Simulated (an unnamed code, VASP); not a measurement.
# ZrPtSe3S (1T-ZrSSe under 1T-PtSe2, AB) in two plane-wave programs, part 2 of 2

Wanted: the spread between two codes on one cell, functional and k mesh. Of the first pair: The structure shown is the start of the unnamed-code relaxation below; VASP solves that cell, so the two are compared at the walk's first step.

VASP 6.6.1 and the unnamed code.

So far: The structure; the unnamed code: relaxation, PBE with D3(BJ); VASP: single point, PBE with D3(BJ), start cell, pair 1.

### Step 3. VASP: single point, PBE with D3(BJ), start cell, pair 1 (continued)

Level of this step: PBE with D3(BJ); plane waves and PAW (Se, Zr_sv, S, Pt) (VASP).

Numbers of over 12 decimals in the logs are rounded to 6 here.

Parts of OUTCAR (step 3):

```text
ion  position               nearest neighbor table
   1  0.667  0.333  0.411-   4 2.80   4 2.80   4 2.80
   2  0.000  0.000  0.542-   6 2.44   6 2.44   6 2.44
   3  0.667  0.333  0.589-   6 2.44   6 2.44   6 2.44
   4  0.000  0.000  0.447-   5 2.65   5 2.65   5 2.65   1 2.80   1 2.80   1 2.80
   5  0.333  0.667  0.479-   4 2.65   4 2.65   4 2.65
   6  0.333  0.667  0.566-   3 2.44   2 2.44   2 2.44   2 2.44   3 2.44   3 2.44

  LATTYP: Found a hexagonal cell.
 ALAT       =     3.7450000000
 C/A-ratio  =    12.8758280374

 Subroutine GETGRP returns: Found  6 space group operations
 (whereof  6 operations were pure point group operations)

The static configuration has the point symmetry C_3v.

 Found     19 irreducible k-points:

   k-points           NKPTS =     19   k-points in BZ     NKDIM =     19   number of bands    NBANDS=     29

   dimension x,y,z NGX =    24 NGY =   24 NGZ =  320
   dimension x,y,z NGXF=    48 NGYF=   48 NGZF=  640

   ENCUT  =  400.0 eV  29.40 Ry    5.42 a.u.   6.11  6.11 78.63*2*pi/ulx,y,z

   NELECT =      46.0000    total number of electrons

 k-points in reciprocal lattice and weights: Automatic mesh
   0.00000000  0.00000000  0.00000000       0.007
   0.08333333 -0.00000000  0.00000000       0.042
   0.16666667 -0.00000000  0.00000000       0.042
   0.25000000 -0.00000000  0.00000000       0.042
   0.33333333 -0.00000000  0.00000000       0.042
   0.41666667 -0.00000000  0.00000000       0.042
   0.50000000 -0.00000000  0.00000000       0.021
   0.08333333  0.08333333  0.00000000       0.042
   0.16666667  0.08333333  0.00000000       0.083
[...]
0.33333333  0.25000000  0.00000000       0.083
   0.33333333  0.33333333  0.00000000       0.014

 dipolmoment           0.000000      0.000000     -0.017015 electrons x Angstroem

 average (electrostatic) potential at core
       1 -60.5634       2 -61.5991       3 -61.5817       4 -87.8122       5 -94.1464
       6 -77.7828

 E-fermi :  -2.8950

 k-point     1 :       0.0000    0.0000    0.0000
  band No.  band energies     occupation
    ...
     19      -3.6744      2.00000
     20      -3.6744      2.00000
     21      -3.6226      2.00000
     22      -3.1508      1.98806
     23      -3.1508      1.98806
     24      -1.9651      0.00000
     25      -1.9651      0.00000
     26      -1.5849      0.00000
     27      -0.0702      0.00000
     28      -0.0702      0.00000
    ...

 k-point     2 :       0.0833   -0.0000    0.0000
  band No.  band energies     occupation
    ...
     19      -3.7209      2.00000
     20      -3.6911      2.00000
     21      -3.6096      2.00000
     22      -3.3804      1.99988
     23      -3.3518      1.99978
     24      -1.9430      0.00000
     25      -1.7384      0.00000
     26      -1.4165      0.00000
     27      -0.6050      0.00000
     28      -0.2111      0.00000
    ...

 k-point     3 :       0.1667   -0.0000    0.0000
  band No.  band energies     occupation
    ...
     19      -4.2205      2.00000
     20      -3.8319      2.00000
     21      -3.6834      2.00000
     22      -3.6115      2.00000
     23      -3.1956      1.99511
     24      -2.1142      0.00000
     25      -1.5158      0.00000
     26      -1.3373      0.00000
     27      -1.0993      0.00000
     28      -0.4362      0.00000
    ...

 Edisp (eV)   -1.96498

  Total       1.28257     1.28257    -0.10037     0.00000     0.00000    -0.00000
  in kB       3.50858     3.50858    -0.27458     0.00000     0.00000    -0.00000
  external pressure =        2.25 kB  Pullay stress =        0.00 kB

  energy-cutoff  :      400.00
  volume of cell :      585.68
      direct lattice vectors                 reciprocal lattice vectors
     3.745000000  0.000000000  0.000000000     0.267022697  0.154165632  0.000000000
    -1.872500000  3.243265000  0.000000000     0.000000000  0.308331265  0.000000000
     0.000000000  0.000000000 48.219976000     0.000000000  0.000000000  0.020738293

 POSITION                                       TOTAL-FORCE (eV/Angst)
 -----------------------------------------------------------------------------------
      1.87250      1.08109     19.80000        -0.000000      0.000000      1.391444
      0.00000      0.00000     26.15226        -0.000000      0.000000     -2.175538
      1.87250      1.08109     28.41998         0.000000     -0.000000      2.151529
      0.00000      0.00000     21.57468        -0.000000      0.000000      0.027697
     -0.00000      2.16218     23.10226        -0.000000      0.000000     -1.347056
     -0.00000      2.16218     27.28612         0.000000     -0.000000     -0.048076
 -----------------------------------------------------------------------------------
    total drift:                               -0.000000     -0.000038      0.000062

  FREE ENERGIE OF THE ION-ELECTRON SYSTEM (eV)
  ---------------------------------------------------
  free  energy   TOTEN  =       -36.1910084629 eV

  energy  without entropy=      -36.1880548157  energy(sigma->0) =      -36.18953164

 vacuum level on the upper side and lower side of the slab         2.332         2.584

 total charge
# of ion       s       p       d       tot
------------------------------------------
    1        1.469   2.332   0.023   3.823
    2        1.480   2.291   0.079   3.850
    3        1.476   2.299   0.078   3.853
    4        2.159   5.998   1.372   9.530
    5        1.347   2.365   0.000   3.712
    6        0.725   0.823   8.084   9.632
--------------------------------------------------
tot          8.657  16.108   9.635  34.400

[... 3 further parts left out ...]
```

### Step 4. Comparison

Known differences besides the potentials themselves: the unnamed code cuts the interaction across the vacuum, VASP repeats the sheet with a dipole correction (LDIPOL); the data sets hold 84 valence electrons in the unnamed code (on its default PAW (the set named soft_2) files) and 46 in VASP; the cutoff is 420 eV in the unnamed code and 400 eV in VASP. Total energies have different zeros and are not compared.

Forces (eV/Å; atoms numbered as in POSCAR):

```
atom       unnamed x, y, z          VASP x, y, z
 Se1   0.000, 0.000, 1.404   0.000, 0.000, 1.391
 Se2  0.000, 0.000, -2.168  0.000, 0.000, -2.176
 Se3   0.000, 0.000, 2.144   0.000, 0.000, 2.152
 Zr4   0.000, 0.000, 0.023   0.000, 0.000, 0.028
  S5  0.000, 0.000, -1.354  0.000, 0.000, -1.347
 Pt6  0.000, 0.000, -0.049  0.000, 0.000, -0.048
```

The forces differ by 4.3 meV/Å r.m.s., which is 0.5 % of the r.m.s. force of 0.854 eV/Å (both taken over all components). Where the cell holds vacuum, a pressure given here is an average over it and none of the material.

### Step 5. The unnamed code: relaxation, PBE with D3(BJ)

This run makes the geometry at which the two programs are then compared.

The structure compared here is the end of the unnamed-code relaxation.

This is the run of step 2 again, met here at its other cell.

### Step 6. VASP: single point, PBE with D3(BJ), relaxed cell, pair 2

The same cell, functional, mesh and smearing now go to VASP, with its own data sets.

Contents of INCAR:

```
SYSTEM = ZrPtSe3S
PREC = Accurate
ENCUT = 400
EDIFF = 1E-06
NELM = 120
ISMEAR = -1
SIGMA = 0.05
LREAL = .FALSE.
ALGO = Normal
GGA = PE
IVDW = 12
NBANDS = 29
LASPH = .TRUE.
LORBIT = 11
LWAVE = .FALSE.
LCHARG = .FALSE.
ISIF = 2
LDIPOL = .TRUE.
IDIPOL = 3
DIPOL = 0.5 0.5 0.506
LVHAR = .TRUE.
GGA_COMPAT = .FALSE.
EFERMI = MIDGAP
NELMDL = -8
KPAR = 2
```

Contents of POSCAR:

```
ZrPtSe3S
1.0
    3.7047216672      0.0000000000      0.0000000000
   -1.8523608336      3.2083830778      0.0000000000
    0.0000000000      0.0000000000     48.2199755762
Se Zr S Pt
3 1 1 1
Direct
    0.6666666667      0.3333333333      0.4142429746
    0.0000000000      0.0000000000      0.5375440101
    0.6666666667      0.3333333333      0.5923924594
    0.0000000000      0.0000000000      0.4483754650
    0.3333333333      0.6666666667      0.4772930013
    0.3333333333      0.6666666667      0.5648962343
```

Contents of KPOINTS:

```
Automatic mesh
0
Gamma
12 12 1
0 0 0
```

Potentials, in the order of the species: Se, Zr_sv, S and Pt (PBE family, release 64).

The run is started by

```sh
> mpirun -np 2 vasp_std
```

The log of the run:

```text
[... set-up lines as in an earlier step ...]
 entering main loop
       N       E                     dE             d eps       ncg     rms          rms(c)
DAV:   1     0.342226445116E+03    0.34223E+03   -0.15467E+04  1350   0.955E+02
DAV:   2     0.905224845383E+01   -0.33317E+03   -0.32458E+03  1649   0.221E+02
DAV:   3    -0.355614672867E+02   -0.44614E+02   -0.43958E+02  1584   0.821E+01
DAV:   4    -0.373924413100E+02   -0.18310E+01   -0.18114E+01  1743   0.159E+01
[...]
DAV:  27    -0.347406378514E+02   -0.90567E-05   -0.40716E-07   779   0.214E-03    0.505E-04
DAV:  28    -0.347406394628E+02   -0.16114E-05   -0.71539E-08   696   0.110E-03    0.797E-04
DAV:  29    -0.347406403070E+02   -0.84424E-06   -0.27931E-08   686   0.626E-04
   1 F= -.36768782E+02 E0= -.36768612E+02  d E =-.338525E-03
```

OUTCAR, selected parts (step 6):

```text
 Edisp (eV)   -2.02814

  Total      -0.03649    -0.03649    -0.02454     0.00000    -0.00000     0.00000
  in kB      -0.10201    -0.10201    -0.06860     0.00000    -0.00000     0.00000
  external pressure =       -0.09 kB  Pullay stress =        0.00 kB

 POSITION                                       TOTAL-FORCE (eV/Angst)
 -----------------------------------------------------------------------------------
      1.85236      1.06946     19.97479         0.000000     -0.000000     -0.017979
      0.00000      0.00000     25.92036        -0.000000      0.000000     -0.000546
      1.85236      1.06946     28.56515         0.000000     -0.000000      0.001804
      0.00000      0.00000     21.62065         0.000000     -0.000000      0.007279
     -0.00000      2.13892     23.01506        -0.000000     -0.000000      0.011138
     -0.00000      2.13892     27.23928         0.000000      0.000000     -0.001696
 -----------------------------------------------------------------------------------
    total drift:                               -0.000000     -0.000000      0.000411

  FREE ENERGIE OF THE ION-ELECTRON SYSTEM (eV)
  ---------------------------------------------------
  free  energy   TOTEN  =       -36.7687815363 eV

  energy  without entropy=      -36.7684430114  energy(sigma->0) =      -36.76861227

[... 1 part as in an earlier step ...]

[... 2 further parts left out ...]
[key lines of the parts left out:]
E-fermi :  -2.8609
```

### Step 7. Side by side

What differs besides the data sets and the points named for the pairs above, as far as they apply: the data sets hold 84 valence electrons in the unnamed code (on its default PAW (the set named soft_2) files) and 46 in VASP. Total energies have different zeros and are not compared.

Both answers:

```
              quantity  unnamed  VASP  difference
gap on the k mesh (eV)   0.560  0.564      -0.004
```

The largest component of a force difference here is 18 meV/Å. A gap on the mesh is an upper bound, since the band edges may lie between its points; neither run holds spin-orbit coupling, which can move the band edges of a compound of Pt. Where the cell holds vacuum, a pressure given here is an average over it and none of the material.

### Step 8. Results

```
r.m.s. force difference (single point, PBE with D3(BJ), start cell, pair 1)           : 0.51 % of the r.m.s. force
difference in gap on the k mesh (single point, PBE with D3(BJ), relaxed cell, pair 2) : -0.0042 eV
```

What this shows: The r.m.s. force difference is 0.51 % of the r.m.s. force (single point, PBE with D3(BJ), start cell, pair 1), within the 3 % picked in this series as the mark of a large difference. The data sets hold unlike numbers of valence electrons (84 in the unnamed code and 46 in VASP), so part of the differences may come from the potentials. Such differences can come from data sets, numerical settings and the points named under the comparisons, not from the functional's error against experiment.

[Lines on the potential files, build, host, timing and source positions are cut from VASP's logs without a mark.]

[Logs are printed without paths, hosts, clocks, repeated set-up lines and the standing remarks that a program may print on its own settings, such as how far it seeks lower states.]

[Hosts, paths, dates, database ids (printed as entryN), source tags and the programs' standing remarks are cut or masked in the printed files.]

[VASP runs that did not converge can be left out without a line of their own.]
